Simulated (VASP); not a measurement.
These are PBE GGA with D3 dispersion (Becke-Johnson damping), VASP's PBE PAW potentials (set 64) (plane waves; VASP 6.6.1) values and carry that method's errors.

A VASP calculation is set up with these files.

INCAR:
```
! general
SYSTEM  = PbTe
PREC    = Accurate
ENCUT   = 520   ! plane-wave cut-off (eV)
LREAL   = .False.   ! projection in real space or not
LASPH   = .True.   ! aspherical one-centre terms

! electronic loop
EDIFF   = 1E-7   ! SCF stop (eV)
NELM    = 100   ! most electronic steps
ALGO    = Normal
LMAXMIX = 4

! smearing
ISMEAR  = -5

! functional
GGA     = PE   ! PBE
IVDW    = 12

! ions
ISIF    = 2   ! forces and stress, cell fixed

! output
LWAVE   = .False.
LCHARG  = .True.
LORBIT  = 11   ! lm-projected
NEDOS   = 601   ! DOS grid
```

KPOINTS:
```
Automatic mesh
0
Gamma
8 8 8
0 0 0
```

POSCAR:
```
PbTe
1
    0.0000000000     3.2336756176     3.2336756176
    3.2336756176     0.0000000000     3.2336756176
    3.2336756176     3.2336756176     0.0000000000
Te Pb
1 1
Direct
  0.5000000000   0.5000000000   0.5000000000
  0.0000000000   0.0000000000   1.0000000000
```

POTCAR, in this order: Te Pb_d (PBE.64 set). Program: vasp_std.

Output of the run:

File OUTCAR:
```
 ion  position               nearest neighbor table
   1  0.500  0.500  0.500-   2 3.23   2 3.23   2 3.23   2 3.23   2 3.23   2 3.23
   2  0.000  0.000  0.000-   1 3.23   1 3.23   1 3.23   1 3.23   1 3.23   1 3.23
  LATTYP: Found a face centered cubic cell.
 ALAT       =     6.4673512352
 Subroutine PRICEL returns:
 Original cell was already a primitive cell.
 Subroutine GETGRP returns: Found 48 space group operations
The static configuration has the point symmetry O_h .
The dynamic configuration has the point symmetry O_h .
 Subroutine INISYM returns: Found 48 space group operations
 Subroutine IBZKPT returns following result:
 Found     29 irreducible k-points:

 Following reciprocal coordinates:
            Coordinates               Weight
  0.000000  0.000000  0.000000      1.000000
  0.125000  0.000000  0.000000      8.000000
  0.250000  0.000000  0.000000      8.000000
  0.375000  0.000000  0.000000      8.000000
  0.500000  0.000000  0.000000      4.000000
  0.125000  0.125000  0.000000      6.000000
  0.250000  0.125000  0.000000     24.000000
  0.375000  0.125000  0.000000     24.000000
  0.500000  0.125000  0.000000     24.000000
 -0.375000  0.125000  0.000000     24.000000
 -0.250000  0.125000  0.000000     24.000000
 -0.125000  0.125000  0.000000     12.000000
  0.250000  0.250000  0.000000      6.000000
  0.375000  0.250000  0.000000     24.000000
  0.500000  0.250000  0.000000     24.000000
 -0.375000  0.250000  0.000000     24.000000
 -0.250000  0.250000  0.000000     12.000000
  0.375000  0.375000  0.000000      6.000000
  0.500000  0.375000  0.000000     24.000000
 -0.375000  0.375000  0.000000     12.000000
  0.500000  0.500000  0.000000      3.000000
  0.375000  0.250000  0.125000     24.000000
  0.500000  0.250000  0.125000     48.000000
 -0.375000  0.250000  0.125000     24.000000
  0.500000  0.375000  0.125000     24.000000
 -0.375000  0.375000  0.125000     48.000000
 -0.250000  0.375000  0.125000     24.000000
 -0.375000  0.500000  0.125000     12.000000
 -0.250000  0.500000  0.250000      6.000000
   k-points           NKPTS =     29   k-points in BZ     NKDIM =     29   number of bands    NBANDS=     14
   number of dos      NEDOS =    601   number of ions     NIONS =      2
   total plane-waves  NPLWV =  46656
   dimension x,y,z NGX =    36 NGY =   36 NGZ =   36
   dimension x,y,z NGXF=    72 NGYF=   72 NGZF=   72
   ions per type =               1   1
   PREC   = accura    normal or accurate (medium, high low for compatibility)
   ISTART =      0    job   : 0-new  1-cont  2-samecut
   ICHARG =      2    charge: 1-file 2-atom 10-const
   ISPIN  =      1    spin polarized calculation?
   LNONCOLLINEAR =      F non collinear calculations
   LSORBIT =      F    spin-orbit coupling
   INIWAV =      1    electr: 0-lowe 1-rand  2-diag
   ENCUT  =  520.0 eV  38.22 Ry    6.18 a.u.   8.50  8.50  8.50*2*pi/ulx,y,z
   NELM   =    100;   NELMIN=  2; NELMDL= -5     # of ELM steps
   EDIFF  = 0.1E-06   stopping-criterion for ELM
   LREAL  =      F    real-space projection
   NLSPLINE    = F    spline interpolate recip. space projectors
   LMAXMIX     =    4 max onsite mixed and CHGCAR
   VOSKOWN=      0    Vosko Wilk Nusair interpolation
   EDIFFG = 0.1E-05   stopping-criterion for IOM
   NSW    =      0    number of steps for IOM
   NBLOCK =      1;   KBLOCK =      1    inner block; outer block
   IBRION =     -1    ionic relax: 0-MD 1-quasi-New 2-CG
   NFREE  =      0    steps in history (QN), initial steepest desc. (CG)
   ISIF   =      2    stress and relaxation
   ISYM   =      2    0-nonsym 1-usesym 2-fastsym
   TEIN   =    0.0    initial temperature
   TEBEG  =    0.0;   TEEND  =   0.0 temperature during run
   SMASS  =  -3.00    Nose mass-parameter (am)
...
```

### OSZICAR
```
       N       E                     dE             d eps       ncg     rms          rms(c)
DAV:   1     0.151157994545E+03    0.15116E+03   -0.94684E+03   812   0.139E+03
DAV:   2     0.437768740818E+01   -0.14678E+03   -0.14441E+03   830   0.336E+02
DAV:   3    -0.732763418558E+01   -0.11705E+02   -0.11656E+02  1094   0.993E+01
DAV:   4    -0.761526618549E+01   -0.28763E+00   -0.28754E+00   960   0.189E+01
DAV:   5    -0.762579663568E+01   -0.10530E-01   -0.10530E-01  1182   0.329E+00    0.332E+00
DAV:   6    -0.750490129500E+01    0.12090E+00   -0.28746E-01  1070   0.434E+00    0.206E+00
DAV:   7    -0.750159443498E+01    0.33069E-02   -0.88575E-02  1018   0.170E+00    0.916E-01
DAV:   8    -0.750343296350E+01   -0.18385E-02   -0.10084E-02   938   0.120E+00    0.145E-01
DAV:   9    -0.750336791252E+01    0.65051E-04   -0.11859E-03  1222   0.423E-01    0.596E-02
DAV:  10    -0.750340734831E+01   -0.39436E-04   -0.12935E-04   884   0.938E-02    0.210E-02
DAV:  11    -0.750341471779E+01   -0.73695E-05   -0.37001E-05   978   0.572E-02    0.138E-02
DAV:  12    -0.750341476723E+01   -0.49433E-07   -0.22042E-06  1028   0.133E-02    0.102E-02
DAV:  13    -0.750341423239E+01    0.53484E-06   -0.63434E-07   926   0.713E-03    0.276E-03
DAV:  14    -0.750341428481E+01   -0.52424E-07   -0.39046E-07   774   0.609E-03
   1 F= -.83060130E+01 E0= -.83060130E+01  d E =0.000000E+00
```

### OUTCAR
```
------------------------ aborting loop because EDIFF is reached ----------------------------------------
 Edisp (eV)   -0.80260
  FORCE on cell =-STRESS in cart. coord.  units (eV):
  Direction    XX          YY          ZZ          XY          YZ          ZX
  --------------------------------------------------------------------------------------
  Total       0.00388     0.00388     0.00388    -0.00000     0.00000     0.00000
  in kB       0.09184     0.09184     0.09184    -0.00000     0.00000     0.00000
  external pressure =        0.09 kB  Pullay stress =        0.00 kB
  volume of cell :       67.63
      direct lattice vectors                 reciprocal lattice vectors
     0.000000000  3.233675618  3.233675618    -0.154622807  0.154622807  0.154622807
     3.233675618  0.000000000  3.233675618     0.154622807 -0.154622807  0.154622807
     3.233675618  3.233675618  0.000000000     0.154622807  0.154622807 -0.154622807
  FREE ENERGIE OF THE ION-ELECTRON SYSTEM (eV)
  ---------------------------------------------------
  free  energy   TOTEN  =        -8.3060130334 eV

  energy  without entropy=       -8.3060130334  energy(sigma->0) =       -8.30601303

 total charge

# of ion       s       p       d       tot
------------------------------------------
    1        1.374   2.002   0.018   3.395
    2        1.461   0.577   9.833  11.871
--------------------------------------------------
tot          2.835   2.580   9.851  15.266
```
(Selected blocks of OUTCAR.)

The compound is PbTe in the rock salt structure. It was relaxed first.
